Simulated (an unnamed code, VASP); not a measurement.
# Ti16Sb in two plane-wave programs

Aim: how closely do two programs agree when they are given the same cell, functional and k mesh? Of the first pair: The cell is taken from a series of runs on this material, whose earlier steps may have relaxed, scaled, displaced or heated it; both programs get it as it stands.

Program: the unnamed code. Level of theory: plane waves, with VASP 6.6.1 beside it; PBE. Results are calculated unless marked as measured.

**1. Set-up**

The cell holds 17 atoms: 1 Sb and 16 Ti. Cell: a = 5.880 Å, b = 5.880 Å, c = 23.725 Å, α = 90.0°, β = 90.0°, γ = 60.0°. It derives from Ti. As first built, before any earlier steps moved the atoms or strained the cell (in the runner's words): kind adsorbate; added Sb; site hcp; coverage_ml 0.25; cell 2x2; faces one. Vacuum lies along c.

**2. VASP: single point, PBE, pair 1**

With cell and atoms fixed, the geometry can't cause a difference; cores, projectors, grids and the points listed under the comparison can.

Lines of VASP's logs that name or quote its potential files are left out.

INCAR reads:

```
SYSTEM = Ti16Sb
PREC = Accurate
ENCUT = 400
EDIFF = 1E-06
NELM = 120
ISMEAR = -1
SIGMA = 0.05
LREAL = .FALSE.
ALGO = Normal
GGA = PE
NBANDS = 122
LASPH = .TRUE.
LORBIT = 11
LWAVE = .FALSE.
LCHARG = .FALSE.
ISIF = 2
LDIPOL = .TRUE.
IDIPOL = 3
DIPOL = 0.5 0.5 0.476
LVHAR = .TRUE.
GGA_COMPAT = .FALSE.
NELMDL = -8
KPAR = 4
```

POSCAR reads:

```
Ti16Sb
1.0
    5.8800000000      0.0000000000      0.0000000000
    2.9400000000      5.0922293743      0.0000000000
    0.0000000000      0.0000000000     23.7250000000
Sb Ti
1 16
Direct
    0.3341258800      0.3333296339      0.7002661348
    0.0000060057      0.9999995664      0.6146876458
    0.4977257338      0.0044962355      0.6065427310
    0.0046117995      0.4976791204      0.6065855491
    0.4977962833      0.4978185892      0.6065004441
    0.8379889781      0.3241958822      0.5160774435
    0.3332915757      0.3333325425      0.5120543309
    0.8379270394      0.8378388413      0.5160995634
    0.3241623789      0.8379616397      0.5160545954
    0.0000000000      0.0000000000      0.4141201260
    0.5000000000      0.0000000000      0.4141201260
    0.0000000000      0.5000000000      0.4141201260
    0.5000000000      0.5000000000      0.4141201260
    0.8333333330      0.3333333330      0.3161222340
    0.3333333330      0.3333333330      0.3161222340
    0.8333333330      0.8333333330      0.3161222340
    0.3333333330      0.8333333330      0.3161222340
```

KPOINTS reads:

```
Automatic mesh
0
Gamma
6 6 1
0 0 0
```

The projector-augmented-wave data sets are Sb and Ti_sv (PBE family, release 64).

Run with:

```
mpirun -np 4 vasp_std
```

Numbers of over 12 decimals in the logs are rounded to 6 here.

Output:

```text
[banner, memory and clock lines left out]
running    4 mpi-ranks, on    1 nodes
 distrk:  each k-point on    1 cores,    4 groups
 distr:  one band on    1 cores,    1 groups

 POSCAR found type information on POSCAR SbTi
 POSCAR found :  2 types and      17 ions
|                                                                             |
|               ----> ADVICE to this user running VASP <----                  |
|                                                                             |
|     You have a (more or less) 'large supercell' and for larger cells it     |
|     might be more efficient to use real-space projection operators.         |
|     Therefore, try LREAL= Auto in the INCAR file.                           |
|     Mind: For very accurate calculation, you might also keep the            |
|     reciprocal projection scheme (i.e. LREAL=.FALSE.).                      |
|                                                                             |

 LDA part: xc-table for (Slater+PW92), standard interpolation
 POSCAR, INCAR and KPOINTS ok, starting setup
 FFT: planning ... GRIDC
 FFT: planning ... GRID_SOFT
 FFT: planning ... GRID
 WAVECAR not read
 entering main loop
       N       E                     dE             d eps       ncg     rms          rms(c)
DAV:   1     0.238095904945E+04    0.23810E+04   -0.94183E+04  5592   0.141E+03
DAV:   2     0.219509601795E+03   -0.21614E+04   -0.21162E+04  5018   0.500E+02
DAV:   3    -0.705510605246E+02   -0.29006E+03   -0.27964E+03  7568   0.165E+02
DAV:   4    -0.136993457492E+03   -0.66442E+02   -0.65541E+02  7040   0.621E+01
DAV:   5    -0.145586261159E+03   -0.85928E+01   -0.85678E+01  7784   0.199E+01
DAV:   6    -0.145913479955E+03   -0.32722E+00   -0.32663E+00  7856   0.476E+00
DAV:   7    -0.145925698270E+03   -0.12218E-01   -0.12199E-01  7784   0.803E-01
DAV:   8    -0.145926215075E+03   -0.51681E-03   -0.51602E-03  7864   0.165E-01    0.340E+01
DAV:   9    -0.246691967262E+03   -0.10077E+03   -0.54230E+02  7666   0.807E+01    0.735E+01
DAV:  10    -0.248116756277E+03   -0.14248E+01   -0.20059E+03  7446   0.646E+01    0.690E+01
DAV:  11    -0.133113491958E+03    0.11500E+03   -0.53011E+02  7566   0.523E+01    0.320E+01
DAV:  12    -0.129335158953E+03    0.37783E+01   -0.20017E+02  7064   0.309E+01    0.191E+01
DAV:  13    -0.125797376698E+03    0.35378E+01   -0.38379E+01  6848   0.151E+01    0.101E+01
DAV:  14    -0.125584823657E+03    0.21255E+00   -0.48115E+00  6904   0.579E+00    0.958E+00
[...]
DAV:  43    -0.123701307925E+03   -0.14331E-04   -0.10045E-05  5880   0.156E-02    0.271E-02
DAV:  44    -0.123701318188E+03   -0.10262E-04   -0.70592E-06  4816   0.112E-02    0.294E-02
DAV:  45    -0.123701322124E+03   -0.39362E-05   -0.16420E-06  3432   0.877E-03    0.250E-02
DAV:  46    -0.123701324757E+03   -0.26328E-05   -0.28689E-06  4504   0.882E-03    0.182E-02
DAV:  47    -0.123701326437E+03   -0.16798E-05   -0.43189E-06  5080   0.116E-02    0.714E-03
DAV:  48    -0.123701329197E+03   -0.27607E-05   -0.12060E-06  3136   0.582E-03    0.224E-03
DAV:  49    -0.123701331311E+03   -0.21134E-05   -0.56641E-07  3080   0.276E-03    0.205E-03
DAV:  50    -0.123701332305E+03   -0.99385E-06   -0.55933E-07  3040   0.429E-03
   1 F= -.12370133E+03 E0= -.12358218E+03  d E =-.238298E+00
```

Hardware: 4 MPI ranks of Intel Xeon Platinum 8559C (Emerald Rapids), shared host.

Parts of OUTCAR (step 2):

```text
ion  position               nearest neighbor table
   1  0.334  0.333  0.700-   5 2.78   3 2.78   4 2.78
   2  0.000  1.000  0.615-   8 2.86   6 2.86   9 2.86
   3  0.498  0.004  0.607-   8 2.76   9 2.76   1 2.78   7 2.80   4 2.90   5 2.90
   4  0.005  0.498  0.607-   8 2.76   6 2.76   1 2.78   7 2.80   3 2.90   5 2.90
   5  0.498  0.498  0.607-   6 2.76   9 2.76   1 2.78   7 2.80   4 2.90   3 2.90
   6  0.838  0.324  0.516-   5 2.76   4 2.76   9 2.86   8 2.86   2 2.86
   7  0.333  0.333  0.512-   5 2.80   3 2.80   4 2.80  12 2.88  11 2.88  13 2.88
   8  0.838  0.838  0.516-   3 2.76   4 2.76   9 2.86   6 2.86   2 2.86
   9  0.324  0.838  0.516-   5 2.76   3 2.76   6 2.86   8 2.86   2 2.86
  10  0.000  0.000  0.414-  17 2.88  14 2.88  16 2.88
  11  0.500  0.000  0.414-   7 2.88  16 2.88  15 2.88  17 2.88
  12  0.000  0.500  0.414-   7 2.88  15 2.88  16 2.88  14 2.88
  13  0.500  0.500  0.414-   7 2.88  14 2.88  17 2.88  15 2.88
  14  0.833  0.333  0.316-  13 2.88  10 2.88  12 2.88
  15  0.333  0.333  0.316-  12 2.88  11 2.88  13 2.88
  16  0.833  0.833  0.316-  11 2.88  12 2.88  10 2.88
  17  0.333  0.833  0.316-  10 2.88  13 2.88  11 2.88

  LATTYP: Found a hexagonal cell.
 ALAT       =     5.8800000000
 C/A-ratio  =     4.0348639456

 Subroutine GETGRP returns: Found  1 space group operations
 (whereof  1 operations were pure point group operations)

The static configuration has the point symmetry C_1 .

 Found     20 irreducible k-points:

   k-points           NKPTS =     20   k-points in BZ     NKDIM =     20   number of bands    NBANDS=    122

   dimension x,y,z NGX =    40 NGY =   40 NGZ =  160
   dimension x,y,z NGXF=    80 NGYF=   80 NGZF=  320

   ENCUT  =  400.0 eV  29.40 Ry    5.42 a.u.   9.59  9.59 38.69*2*pi/ulx,y,z

   NELECT =     197.0000    total number of electrons

 k-points in reciprocal lattice and weights: Automatic mesh
   0.00000000  0.00000000  0.00000000       0.028
   0.16666667  0.00000000  0.00000000       0.056
   0.16666667  0.16666667  0.00000000       0.056
   0.00000000  0.16666667  0.00000000       0.056
   0.33333333 -0.00000000  0.00000000       0.056
   0.33333333  0.33333333  0.00000000       0.056
   0.00000000  0.33333333  0.00000000       0.056
   0.50000000  0.00000000  0.00000000       0.028
   0.50000000  0.50000000  0.00000000       0.028
[...]
0.50000000 -0.33333333  0.00000000       0.056
  -0.33333333  0.33333333  0.00000000       0.056

 dipolmoment           0.000000      0.000000      0.044900 electrons x Angstroem

 average (electrostatic) potential at core
       1 -90.9867       2 -80.1032       3 -79.8017       4 -79.8028       5 -79.8006
       6 -79.6976       7 -79.6309       8 -79.6981       9 -79.6972      10 -79.7048
      11 -79.7099      12 -79.7098      13 -79.7100      14 -79.8962      15 -79.9123
      16 -79.8961      17 -79.8962

 E-fermi :   1.0776

 k-point     1 :       0.0000    0.0000    0.0000
  band No.  band energies     occupation
    ...
     90       0.1205      2.00000
     91       0.4107      2.00000
     92       0.4120      2.00000
     93       0.5246      1.99997
     94       0.9163      1.92367
     95       1.2115      0.12867
     96       1.2724      0.03989
     97       1.2730      0.03938
     98       1.3663      0.00620
     99       1.4980      0.00045
    ...

 k-point     2 :       0.1667    0.0000    0.0000
  band No.  band energies     occupation
    ...
     91       0.3814      2.00000
     92       0.4853      1.99999
     93       0.5555      1.99994
     94       0.8598      1.97468
     95       1.1155      0.63854
     96       1.2316      0.08792
     97       1.2335      0.08474
     98       1.2609      0.04992
     99       1.3513      0.00837
    100       1.4246      0.00194
    ...

 k-point     3 :       0.1667    0.1667    0.0000
  band No.  band energies     occupation
    ...
     91       0.3822      2.00000
     92       0.4843      1.99999
     93       0.5555      1.99994
     94       0.8599      1.97461
     95       1.1155      0.63859
     96       1.2314      0.08835
     97       1.2338      0.08434
     98       1.2609      0.04995
     99       1.3513      0.00836
    100       1.4247      0.00193
    ...

  Total       -6.6865769     -6.6866681     -6.9328718      0.0052486      0.0001669     -0.0065089
  in kB      -15.0807493    -15.0809550    -15.6362371      0.0118376      0.0003765     -0.0146800
  external PRESSURE =     -15.2659805 kB  Pullay stress =       0.0000000 kB

  energy-cutoff  :      400.00
  volume of cell :      710.38
      direct lattice vectors                 reciprocal lattice vectors
     5.880000000  0.000000000  0.000000000     0.170068027 -0.098188821  0.000000000
     2.940000000  5.092229374  0.000000000     0.000000000  0.196377643  0.000000000
     0.000000000  0.000000000 23.725000000     0.000000000  0.000000000  0.042149631

 POSITION                                       TOTAL-FORCE (eV/Angst)
 -----------------------------------------------------------------------------------
      2.94465      1.69739     16.61381        -0.002385     -0.000011     -0.008511
      2.94003      5.09223     14.58346         0.000209     -0.000013     -0.005941
      2.93985      0.02290     14.39023         0.000468      0.014886     -0.001559
      1.49029      2.53430     14.39124         0.013531     -0.007530     -0.001112
      4.39063      2.53501     14.38922        -0.012217     -0.007297     -0.002084
      5.88051      1.65088     12.24394        -0.000334     -0.007579     -0.006217
      2.93975      1.69741     12.14849         0.000435      0.000001     -0.005762
      7.39026      4.26647     12.24446         0.006712      0.004048     -0.006368
      4.36968      4.26709     12.24340        -0.006457      0.003503     -0.005834
      0.00000      0.00000      9.82500        -0.000725     -0.000009     -0.328816
      2.94000      0.00000      9.82500         0.000346     -0.084164     -0.632856
      1.47000      2.54611      9.82500        -0.072777      0.042209     -0.632170
      4.41000      2.54611      9.82500         0.073009      0.041952     -0.633483
      5.88000      1.69741      7.50000        -0.000359      0.034615      0.563756
      2.94000      1.69741      7.50000         0.000374      0.000005      0.579481
      7.35000      4.24352      7.50000        -0.029864     -0.017044      0.563846
      4.41000      4.24352      7.50000         0.030033     -0.017571      0.563630
 -----------------------------------------------------------------------------------
    total drift:                                0.000019     -0.000014     -0.000608

  FREE ENERGIE OF THE ION-ELECTRON SYSTEM (eV)
  ---------------------------------------------------
  free  energy   TOTEN  =      -123.7013323047 eV

  energy  without entropy=     -123.4630344208  energy(sigma->0) =     -123.58218336

 vacuum level on the upper side and lower side of the slab         5.794         5.523

 total charge
# of ion       s       p       d       tot
------------------------------------------
    1        1.184   1.237   0.020   2.442
    2        2.236   6.062   1.879  10.176
    3        2.242   6.109   1.900  10.251
    4        2.242   6.109   1.900  10.251
    5        2.242   6.109   1.900  10.252
    6        2.247   6.124   1.880  10.252
    7        2.252   6.133   1.890  10.274
    8        2.247   6.124   1.880  10.251
    9        2.247   6.124   1.881  10.252
   10        2.241   6.119   1.868  10.228
   11        2.242   6.119   1.865  10.226
   12        2.242   6.119   1.865  10.226
   13        2.242   6.119   1.865  10.226
   14        2.247   6.063   1.880  10.190
   15        2.248   6.064   1.877  10.188
   16        2.247   6.063   1.880  10.190
   17        2.247   6.063   1.880  10.190
--------------------------------------------------
tot         37.096  98.859  30.110 166.066

[... 3 further parts left out ...]
```

[end of part 1 of 3]

[Lines on the potential files, build, host, timing and source positions are cut from VASP's logs without a mark.]

[Logs are printed without paths, hosts, clocks, repeated set-up lines and the standing remarks that a program may print on its own settings, such as how far it seeks lower states.]

[Hosts, paths, dates, database ids (printed as entryN), source tags and the programs' standing remarks are cut or masked in the printed files.]

[VASP runs that did not converge can be left out without a line of their own.]
